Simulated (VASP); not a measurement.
Calculation: LDA (Ceperley-Alder, Perdew-Zunger), VASP's LDA PAW potentials (set 64) (plane waves; VASP).

VASP ran on this input.

### KPOINTS
```
Automatic mesh
0
Gamma
7 7 1
0 0 0
```

INCAR:
```
# general
SYSTEM  = FePt
PREC    = Accurate
ENCUT   = 345
LREAL   = .False.
LASPH   = .True.

# electronic loop
EDIFF   = 1E-6   # SCF stop (eV)
NELM    = 100   # most electronic steps
ALGO    = Normal
LMAXMIX = 6

# smearing
ISMEAR  = 1   # Methfessel-Paxton
SIGMA   = 0.272   # width (eV)

# spin
ISPIN   = 2

# ions
ISIF    = 2   # forces and stress, cell fixed

# output
LWAVE   = .False.
LCHARG  = .False.
LORBIT  = 11   # lm-projected
```

File POSCAR:
```
FePt
1
    2.7280000000     0.0000000000     0.0000000000
    0.0000000000     2.7280000000     0.0000000000
    0.0000000000     0.0000000000    17.6060000000
Fe Pt
2 2
Direct
 -0.0408060000  -0.0042530000   0.4495610000
 -0.0146980000  -0.0392720000   0.6566340000
  0.5060930000   0.5238380000   0.3423430000
  0.5494110000   0.5196870000   0.5514690000
```

POTCAR, in this order: Fe Pt (LDA.64 set). Program: vasp_std. The INCAR's line for the spin-polarised start is left out here.

The resulting files:

**OSZICAR**
```
       N       E                     dE             d eps       ncg     rms          rms(c)
DAV:   1     0.240390865674E+03    0.24039E+03   -0.12126E+04  2600   0.950E+02
DAV:   2    -0.651266023484E+01   -0.24690E+03   -0.22636E+03  2736   0.270E+02
DAV:   3    -0.328850186203E+02   -0.26372E+02   -0.23596E+02  3788   0.974E+01
DAV:   4    -0.341675283146E+02   -0.12825E+01   -0.12474E+01  2998   0.205E+01
DAV:   5    -0.341970285501E+02   -0.29500E-01   -0.29474E-01  3178   0.351E+00    0.229E+01
DAV:   6    -0.551288138230E+02   -0.20932E+02   -0.11074E+02  3740   0.143E+02    0.548E+01
DAV:   7    -0.322637239361E+02    0.22865E+02   -0.87782E+01  4232   0.936E+01    0.139E+01
DAV:   8    -0.344743780908E+02   -0.22107E+01   -0.38372E+01  3950   0.731E+01    0.279E+01
DAV:   9    -0.372911643679E+02   -0.28168E+01   -0.51897E+01  4000   0.753E+01    0.347E+01
DAV:  10    -0.313950612745E+02    0.58961E+01   -0.74507E+00  4088   0.415E+01    0.118E+01
DAV:  11    -0.312951825414E+02    0.99879E-01   -0.28683E+00  3772   0.148E+01    0.857E+00
DAV:  12    -0.309717183455E+02    0.32346E+00   -0.16011E+00  3958   0.159E+01    0.341E+00
DAV:  13    -0.309817809673E+02   -0.10063E-01   -0.13530E-01  3612   0.419E+00    0.242E+00
DAV:  14    -0.309917613131E+02   -0.99803E-02   -0.68798E-02  3890   0.469E+00    0.134E+00
DAV:  15    -0.310210878396E+02   -0.29327E-01   -0.37649E-02  3922   0.235E+00    0.114E+00
DAV:  16    -0.310250012467E+02   -0.39134E-02   -0.12000E-02  3774   0.161E+00    0.566E-01
DAV:  17    -0.310271349290E+02   -0.21337E-02   -0.51151E-03  3944   0.837E-01    0.337E-01
DAV:  18    -0.310291641197E+02   -0.20292E-02   -0.10934E-03  3632   0.334E-01    0.297E-01
DAV:  19    -0.310323521828E+02   -0.31881E-02   -0.64012E-04  3418   0.291E-01    0.185E-01
DAV:  20    -0.310364747913E+02   -0.41226E-02   -0.87779E-04  3124   0.285E-01    0.102E-01
DAV:  21    -0.310382398223E+02   -0.17650E-02   -0.43869E-04  3496   0.135E-01    0.668E-02
DAV:  22    -0.310384498773E+02   -0.21006E-03   -0.46272E-05  3290   0.707E-02    0.380E-02
DAV:  23    -0.310385069579E+02   -0.57081E-04   -0.19231E-05  3408   0.469E-02    0.142E-02
DAV:  24    -0.310385266762E+02   -0.19718E-04   -0.36194E-06  2202   0.246E-02    0.992E-03
DAV:  25    -0.310385437744E+02   -0.17098E-04   -0.10252E-06  2014   0.112E-02    0.919E-03
DAV:  26    -0.310385554511E+02   -0.11677E-04   -0.55554E-07  1914   0.973E-03    0.623E-03
DAV:  27    -0.310385623068E+02   -0.68557E-05   -0.37744E-07  1870   0.610E-03    0.427E-03
DAV:  28    -0.310385690426E+02   -0.67358E-05   -0.53356E-07  1928   0.497E-03    0.265E-03
DAV:  29    -0.310385700172E+02   -0.97460E-06   -0.12155E-07  1780   0.364E-03
   1 F= -.31038570E+02 E0= -.31041281E+02  d E =0.813313E-02  mag=     6.6807
```

### OUTCAR
```
------------------------ aborting loop because EDIFF is reached ----------------------------------------
  FORCE on cell =-STRESS in cart. coord.  units (eV):
  Direction    XX          YY          ZZ          XY          YZ          ZX
  --------------------------------------------------------------------------------------
  Total       -7.0379109     -6.9306897     -2.7425982      0.3273525      0.6234549     -0.1488281
  in kB      -86.0607084    -84.7495909    -33.5369333      4.0029190      7.6237073     -1.8198942
  external PRESSURE =     -68.1157442 kB  Pullay stress =       0.0000000 kB
  volume of cell :      131.02
      direct lattice vectors                 reciprocal lattice vectors
     2.728000000  0.000000000  0.000000000     0.366568915  0.000000000  0.000000000
     0.000000000  2.728000000  0.000000000     0.000000000  0.366568915  0.000000000
     0.000000000  0.000000000 17.606000000     0.000000000  0.000000000  0.056798819
 POSITION                                       TOTAL-FORCE (eV/Angst)
 -----------------------------------------------------------------------------------
      2.61668      2.71640      7.91497         0.783976      0.253783     -1.261070
      2.68790      2.62087     11.56070         0.331435      0.355478     -0.518512
      1.38062      1.42903      6.02729        -0.174578     -0.114401      1.041453
      1.49879      1.41771      9.70916        -0.940834     -0.494860      0.738129
 -----------------------------------------------------------------------------------
    total drift:                               -0.000145      0.001787     -0.000399
  FREE ENERGIE OF THE ION-ELECTRON SYSTEM (eV)
  ---------------------------------------------------
  free  energy   TOTEN  =       -31.0385700172 eV

  energy  without entropy=      -31.0467031521  energy(sigma->0) =      -31.04128106

 total charge

# of ion       s       p       d       tot
------------------------------------------
    1        0.417   0.457   6.155   7.028
    2        0.401   0.310   6.136   6.848
    3        0.689   0.399   8.065   9.153
    4        0.726   0.677   8.071   9.474
--------------------------------------------------
tot          2.232   1.843  28.427  32.502

 magnetization (x)

# of ion       s       p       d       tot
------------------------------------------
    1        0.004   0.004   2.852   2.860
    2        0.008   0.007   2.913   2.928
    3       -0.007   0.002   0.334   0.329
    4       -0.024  -0.055   0.458   0.380
--------------------------------------------------
tot         -0.018  -0.042   6.557   6.498
```
(Selected blocks of OUTCAR.)

At this cut-off the stress carries a Pulay error, which pulls relaxed volumes low. The cell holds a wide vacuum, so values per volume refer to the whole cell. The run has a spin-polarised start.

The cell is a four-layer sheet cut from L1₀ FePt, with vacuum. Its atoms were displaced from their regular sites and not relaxed, so the large forces and low symmetry belong to this distorted geometry.
